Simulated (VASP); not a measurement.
These are r2SCAN meta-GGA, VASP's PBE PAW potentials (set 64) (plane waves; VASP) values and carry that method's errors.

VASP input:

File POSCAR:
```
Be2C
1
   -0.0000000000     2.1640810317     2.1640810317
    2.1640810317     0.0000000000     2.1640810317
    2.1640810317     2.1640810317    -0.0000000000
Be C
2 1
Direct
  0.2500000000   0.2500000000   0.2500000000
  0.7500000000   0.7500000000   0.7500000000
  0.0000000000   0.0000000000   0.0000000000
```

INCAR:
```
ALGO=Normal
CSHIFT=0.1
EDIFF=1E-7
ENCUT=520
ISMEAR=0
LASPH=.TRUE.
LCHARG=.FALSE.
LMIXTAU=.TRUE.
LOPTICS=.TRUE.
LPEAD=.TRUE.
LREAL=.FALSE.
LWAVE=.FALSE.
METAGGA=R2SCAN
NBANDS=24
NEDOS=1001
NELM=100
PREC=Accurate
SIGMA=0.01
SYSTEM=Be2C
```

**KPOINTS**
```
K-points
0
Gamma
16 16 16
```

POTCAR, in this order: Be C (PBE.64 set). Program: vasp_std.

Output of the run:

**OSZICAR**
```
       N       E                     dE             d eps       ncg     rms          rms(c)
DAV:   1     0.509062771933E+01    0.50906E+01   -0.36994E+03  6968   0.319E+02
DAV:   2    -0.211364932091E+02   -0.26227E+02   -0.25081E+02  8808   0.856E+01
DAV:   3    -0.216438931136E+02   -0.50740E+00   -0.50526E+00  8904   0.883E+00
DAV:   4    -0.216447568044E+02   -0.86369E-03   -0.86366E-03  7944   0.445E-01
DAV:   5    -0.216447589377E+02   -0.21334E-05   -0.21333E-05  9008   0.217E-02    0.517E+00
DAV:   6    -0.193086099883E+02    0.23361E+01   -0.15881E+00  7760   0.404E+00    0.290E+00
DAV:   7    -0.193382599007E+02   -0.29650E-01   -0.39755E-01  7400   0.180E+00    0.895E-01
DAV:   8    -0.193068160964E+02    0.31444E-01   -0.31164E-01  7128   0.182E+00    0.125E+00
DAV:   9    -0.194367410338E+02   -0.12992E+00   -0.97768E-02  7008   0.114E+00    0.231E-01
DAV:  10    -0.194711146601E+02   -0.34374E-01   -0.15464E-02  7080   0.434E-01    0.140E-01
DAV:  11    -0.194704891425E+02    0.62552E-03   -0.29597E-04  9152   0.661E-02    0.109E-01
DAV:  12    -0.194710089357E+02   -0.51979E-03   -0.16010E-04  7224   0.579E-02    0.208E-02
DAV:  13    -0.194713129051E+02   -0.30397E-03   -0.44241E-05  8776   0.298E-02    0.215E-02
DAV:  14    -0.194713053153E+02    0.75897E-05   -0.28574E-06  8024   0.631E-03    0.214E-02
DAV:  15    -0.194713081557E+02   -0.28403E-05   -0.50024E-07  8320   0.324E-03    0.429E-03
DAV:  16    -0.194712975925E+02    0.10563E-04   -0.46201E-07  7760   0.317E-03    0.134E-03
DAV:  17    -0.194712994618E+02   -0.18694E-05   -0.20568E-08  6608   0.789E-04    0.822E-04
DAV:  18    -0.194712990385E+02    0.42334E-06   -0.46442E-09  4800   0.287E-04    0.253E-04
DAV:  19    -0.194712992078E+02   -0.16927E-06   -0.14357E-09  4352   0.156E-04    0.640E-05
DAV:  20    -0.194712991294E+02    0.78363E-07   -0.45820E-10  4160   0.793E-05
   1 F= -.19471299E+02 E0= -.19471299E+02  d E =-.242004E-20
 imaginary and real dielectric function
```

OUTCAR:
```
------------------------ aborting loop because EDIFF is reached ----------------------------------------
  FORCE on cell =-STRESS in cart. coord.  units (eV):
  Direction    XX          YY          ZZ          XY          YZ          ZX
  --------------------------------------------------------------------------------------
  Total       -0.0026702     -0.0026702     -0.0026702      0.0000000      0.0000000      0.0000000
  in kB       -0.2110562     -0.2110562     -0.2110562      0.0000000      0.0000000      0.0000000
  external PRESSURE =      -0.2110562 kB  Pullay stress =       0.0000000 kB
  volume of cell :       20.27
      direct lattice vectors                 reciprocal lattice vectors
     0.000000000  2.164081032  2.164081032    -0.231044953  0.231044953  0.231044953
     2.164081032  0.000000000  2.164081032     0.231044953 -0.231044953  0.231044953
     2.164081032  2.164081032  0.000000000     0.231044953  0.231044953 -0.231044953
 POSITION                                       TOTAL-FORCE (eV/Angst)
 -----------------------------------------------------------------------------------
      1.08204      1.08204      1.08204        -0.000000     -0.000000      0.000000
      3.24612      3.24612      3.24612         0.000000      0.000000      0.000000
      0.00000      0.00000      0.00000        -0.000000      0.000000     -0.000000
 -----------------------------------------------------------------------------------
    total drift:                               -0.000000     -0.000000     -0.000000
  FREE ENERGIE OF THE ION-ELECTRON SYSTEM (eV)
  ---------------------------------------------------
  free  energy   TOTEN  =       -19.4712991294 eV

  energy  without entropy=      -19.4712991294  energy(sigma->0) =      -19.47129913

 plasma frequency squared (from intraband transitions) (eV^2)
  --------------------------------------------------------------------------------------
       0.000       0.000       0.000
       0.000       0.000       0.000
       0.000       0.000       0.000

 plasma frequency squared (from interband transitions, int dw w eps(2)(w)) (eV^2)
  --------------------------------------------------------------------------------------
     534.363       0.000      -0.000      -0.000      -0.000       0.000
      -0.000       0.000     534.363       0.000      -0.000      -0.000
      -0.000      -0.000      -0.000       0.000     534.363       0.000
```
(Selected blocks of OUTCAR.)

The compound is Be2C in the antifluorite structure. It was relaxed first.
